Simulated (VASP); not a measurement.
All values below come from PBEsol GGA, VASP's PBE PAW potentials (set 64) (plane waves; VASP).

VASP ran on this input.

**POSCAR**
```
CaB6
1
    3.8548238522    -0.0000000000     0.0000000000
    0.0000000000     3.8548238522    -0.0000000000
    0.0000000000     0.0000000000     3.8548238522
Ca B
1 6
Direct
  0.0000000000   1.0000000000   0.0000000000
  0.8018238046   0.5000000000   0.5000000000
  0.5000000000   0.1981761954   0.5000000000
  0.5000000000   0.8018238046   0.5000000000
  0.1981761954   0.5000000000   0.5000000000
  0.5000000000   0.5000000000   0.8018238046
  0.5000000000   0.5000000000   0.1981761954
```

**KPOINTS**
```
Automatic mesh
0
Gamma
6 6 6
0 0 0
```

### INCAR
```
! general
SYSTEM =CaB6
PREC   =Accurate
ENCUT  =620   ! plane-wave cut-off (eV)
LREAL  =.FALSE.   ! projection in real space or not
LASPH  =.TRUE.

! electronic loop
EDIFF  =1E-6   ! SCF stop (eV)
NELM   =100
ALGO   =Normal   ! blocked Davidson

! smearing
ISMEAR =0
SIGMA  =0.05   ! width (eV)

! functional
GGA    =PS   ! PBEsol

! ions
IBRION =2   ! conjugate gradients
NSW    =40   ! most ionic steps
ISIF   =3   ! ions, shape and volume
EDIFFG =-0.02   ! ionic stop
PSTRESS=450   ! kbar

! output
LWAVE  =.FALSE.
LCHARG =.FALSE.
```

POTCAR, in this order: Ca_sv B (PBE.64 set). Program: vasp_std.

Predict the energy per atom (σ→0), without the pressure–volume term.

```json
{
  "energy per atom (σ→0)": "-6.503 eV/atom"
}
```

File OSZICAR:
```
...
DAV:   8    -0.455660317096E+02   -0.18387E-01   -0.12471E+00   982   0.765E+00    0.103E+00
DAV:   9    -0.455193791769E+02    0.46653E-01   -0.24339E-01   960   0.275E+00    0.188E-01
DAV:  10    -0.455207628619E+02   -0.13837E-02   -0.18530E-02  1114   0.718E-01    0.155E-01
DAV:  11    -0.455207059441E+02    0.56918E-04   -0.76285E-04   976   0.192E-01    0.731E-02
DAV:  12    -0.455206710947E+02    0.34849E-04   -0.17787E-04   972   0.992E-02    0.218E-02
DAV:  13    -0.455206682560E+02    0.28388E-05   -0.33678E-05  1068   0.380E-02    0.279E-03
DAV:  14    -0.455206686033E+02   -0.34732E-06   -0.18358E-06   816   0.998E-03
   1 F= -.29432169E+02 E0= -.29432071E+02  d E =-.294322E+02
```

The compound is CaB6 in the cab6 structure. It was relaxed first under an external pressure of 45 GPa. With PSTRESS set, F and E0 in the last line of OSZICAR include the pressure–volume term; the energies in the DAV lines don't.
